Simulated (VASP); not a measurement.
Computed with PBE GGA, VASP's PBE PAW potentials (set 64) (plane waves; VASP).

The input files of a VASP run:

File POSCAR:
```
Sn2Ge6
1.0
  5.9946225375   0.0046888248   0.0046888248
  0.0046888248   5.9946225375   0.0046888248
  0.0046888248   0.0046888248   5.9946225375
Sn Ge
2 6
Cartesian
  5.9544361659   5.9544361659   5.9544361659
  1.5505640680   1.5505640680   1.5505640680
  3.0552110038   3.0552110038   5.9495513506
  4.4497892301   4.4497892301   1.5554488833
  3.0552110038   5.9495513506   3.0552110038
  4.4497892301   1.5554488833   4.4497892301
  5.9495513506   3.0552110038   3.0552110038
  1.5554488833   4.4497892301   4.4497892301
```

KPOINTS:
```
Automatic mesh
0
Gamma
5 5 5
0 0 0
```

### INCAR
```
! general
SYSTEM =Sn2Ge6
PREC   =Accurate
ENCUT  =400
LREAL  =.FALSE.
LASPH  =.TRUE.

! electronic loop
EDIFF  =1E-6
NELM   =100
ALGO   =Normal
LMAXMIX=4

! smearing
ISMEAR =1
SIGMA  =0.1

! functional
GGA    =PE

! ions
IBRION =2
NSW    =60
ISIF   =3
EDIFFG =-0.02

! output
LWAVE  =.FALSE.
LCHARG =.FALSE.
```

POTCAR, in this order: Sn_d Ge_d (PBE.64 set). Program: vasp_std.

The run wrote:

**OSZICAR**
```
       N       E                     dE             d eps       ncg     rms          rms(c)
DAV:   1     0.127141940142E+04    0.12714E+04   -0.45572E+04  2955   0.356E+03
DAV:   2     0.249696191741E+03   -0.10217E+04   -0.99017E+03  2546   0.949E+02
DAV:   3    -0.100653501727E+02   -0.25976E+03   -0.25052E+03  2678   0.261E+02
DAV:   4    -0.338128219792E+02   -0.23747E+02   -0.23262E+02  2875   0.892E+01
DAV:   5    -0.346125758292E+02   -0.79975E+00   -0.79553E+00  2814   0.179E+01    0.604E+00
DAV:   6    -0.344526323887E+02    0.15994E+00   -0.39406E-01  3681   0.344E+00    0.349E+00
DAV:   7    -0.343606824635E+02    0.91950E-01   -0.21714E-01  2803   0.262E+00    0.335E-01
DAV:   8    -0.343660864427E+02   -0.54040E-02   -0.28933E-02  2817   0.122E+00    0.169E-01
DAV:   9    -0.343675772998E+02   -0.14909E-02   -0.30343E-03  3198   0.239E-01    0.971E-02
DAV:  10    -0.343680630134E+02   -0.48571E-03   -0.62993E-04  3478   0.143E-01    0.275E-02
DAV:  11    -0.343681547837E+02   -0.91770E-04   -0.17570E-04  2820   0.662E-02    0.104E-02
DAV:  12    -0.343681600992E+02   -0.53154E-05   -0.15470E-05  2486   0.220E-02    0.393E-03
DAV:  13    -0.343681623241E+02   -0.22250E-05   -0.40349E-06  1974   0.817E-03    0.167E-03
DAV:  14    -0.343681626874E+02   -0.36328E-06   -0.23771E-07  1587   0.271E-03
   1 F= -.34368163E+02 E0= -.34367604E+02  d E =-.343682E+02
       N       E                     dE             d eps       ncg     rms          rms(c)
DAV:   1    -0.343787940729E+02   -0.10632E-01   -0.29616E-01  3705   0.460E+00    0.604E-01
DAV:   2    -0.343712453817E+02    0.75487E-02   -0.19685E-02  3123   0.132E+00    0.293E-01
DAV:   3    -0.343688902749E+02    0.23551E-02   -0.55140E-03  3161   0.629E-01    0.709E-02
DAV:   4    -0.343687837932E+02    0.10648E-03   -0.73556E-04  2668   0.266E-01    0.293E-02
DAV:   5    -0.343687840002E+02   -0.20707E-06   -0.43058E-05  3864   0.433E-02    0.139E-02
DAV:   6    -0.343687833498E+02    0.65041E-06   -0.21355E-06  1932   0.124E-02
   2 F= -.34368783E+02 E0= -.34368243E+02  d E =-.620662E-03
```

### OUTCAR
```
------------------------ aborting loop because EDIFF is reached ----------------------------------------
  FORCE on cell =-STRESS in cart. coord.  units (eV):
  Direction    XX          YY          ZZ          XY          YZ          ZX
  --------------------------------------------------------------------------------------
  Total        0.1242209      0.1242209      0.1242209     -0.0410414     -0.0410414     -0.0410414
  in kB        0.9266172      0.9266172      0.9266172     -0.3061452     -0.3061452     -0.3061452
  external PRESSURE =       0.9266172 kB  Pullay stress =       0.0000000 kB
  volume of cell :      214.79
      direct lattice vectors                 reciprocal lattice vectors
     5.988734862  0.003758017  0.003758017     0.166980307 -0.000104717 -0.000104717
     0.003758017  5.988734862  0.003758017    -0.000104717  0.166980307 -0.000104717
     0.003758017  0.003758017  5.988734862    -0.000104717 -0.000104717  0.166980307
  FREE ENERGIE OF THE ION-ELECTRON SYSTEM (eV)
  ---------------------------------------------------
  free  energy   TOTEN  =       -34.3687833498 eV

  energy  without entropy=      -34.3671628005  energy(sigma->0) =      -34.36824317

 reached required accuracy - stopping structural energy minimisation
```
(Selected blocks of OUTCAR.)

CONTCAR:
```
Sn2Ge6
   1.00000000000000
     5.9887348615195419    0.0037580166677036    0.0037580166677036
     0.0037580166677036    5.9887348615195419    0.0037580166677036
     0.0037580166677036    0.0037580166677036    5.9887348615195419
  Sn              Ge
     2     6
Direct
     0.9917968843937066    0.9917968843937066    0.9917968843937066
     0.2582031156062934    0.2582031156062934    0.2582031156062934
     0.5082417366046271    0.5082417366046271    0.9915630154420827
     0.7417582633953729    0.7417582633953729    0.2584369845579173
     0.5082417366046271    0.9915630154420827    0.5082417366046271
     0.7417582633953729    0.2584369845579173    0.7417582633953729
     0.9915630154420827    0.5082417366046271    0.5082417366046271
     0.2584369845579173    0.7417582633953729    0.7417582633953729
```
